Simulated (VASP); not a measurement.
A convergence study with VASP on CeO2 (fluorite): a few settings are varied, all else stays as given below, so the limit is that of these other settings. The cell's lengths are 1 % over those of the tabulated start and one atom is moved, so it is off equilibrium.

```
CELL_PARAMETERS angstrom
      0.00000     2.73205     2.73205
      2.73205     0.00000     2.73205
      2.73205     2.73205     0.00000
ATOMIC_POSITIONS crystal
  Ce 0.00000 0.00000 0.00000
  O  0.25000 0.25000 0.25000
  O  0.73891 0.76109 0.76109
```

Calculation: LDA (Ceperley-Alder, Perdew-Zunger), VASP's LDA PAW potentials (set 64) (plane waves; VASP 6.6.1). The last row used: LREAL = Auto, 700 eV cut-off, 6×6×6 Γ-centred mesh, Gaussian smearing of 0.050 eV, potentials Ce O.

Gaps are read on the run's mesh, which can miss a band edge.

```
setting                                        E (eV/atom)  pressure (GPa)  largest force (eV/Å)  gap on the mesh (eV)  plane waves
---------------------------------------------  -----------  --------------  --------------------  --------------------  -----------
ENCUT = 400, LREAL = .FALSE., PREC = Normal        -9.6058          -14.77                 0.391                 1.870          754
ENCUT = 500, LREAL = .FALSE., PREC = Normal        -9.5907          -10.07                 0.384                 1.864         1056
ENCUT = 600, LREAL = .FALSE., PREC = Normal        -9.5923          -10.14                 0.384                 1.865         1380
ENCUT = 700, LREAL = .FALSE., PREC = Normal        -9.5942          -10.19                 0.384                 1.865         1736
ENCUT = 500, LREAL = .FALSE., PREC = Accurate      -9.5907          -10.07                 0.384                 1.864         1056
ENCUT = 600, LREAL = .FALSE., PREC = Accurate      -9.5922          -10.14                 0.384                 1.866         1380
ENCUT = 400, LREAL = Auto, PREC = Normal           -9.6059          -14.76                 0.390                 1.870          754
ENCUT = 500, LREAL = Auto, PREC = Normal                 ?               ?                 0.384                 1.864         1056
ENCUT = 600, LREAL = Auto, PREC = Normal           -9.5924          -10.11                 0.385                 1.865         1380
ENCUT = 700, LREAL = Auto, PREC = Normal           -9.5938          -10.25                 0.379                 1.866         1736
ENCUT = 400, LREAL = Auto, PREC = Accurate         -9.6053          -14.82                 0.391                 1.870          754
ENCUT = 500, LREAL = Auto, PREC = Accurate         -9.5913          -10.10                 0.387                 1.864         1056
ENCUT = 600, LREAL = Auto, PREC = Accurate         -9.5923          -10.08                 0.384                 1.865         1380
ENCUT = 700, LREAL = Auto, PREC = Accurate               ?          -10.25                     ?                 1.866         1736
```

Problem. Complete the blanks.

Solution. 
- ENCUT = 700, LREAL = Auto, PREC = Accurate, E (eV/atom): -9.5945
- ENCUT = 700, LREAL = Auto, PREC = Accurate, largest force (eV/Å): 0.383
- ENCUT = 500, LREAL = Auto, PREC = Normal, E (eV/atom): -9.5900
- ENCUT = 500, LREAL = Auto, PREC = Normal, pressure (GPa): -9.84

Left out are rungs that failed or repeat a setting and relaxations that didn't move; long series are thinned to 24 rows.

The compound is CeO2 in the fluorite structure. The cell was not relaxed at this level, it is distorted from the ideal structure. The run is not spin-polarised, so no magnetic state was tried.
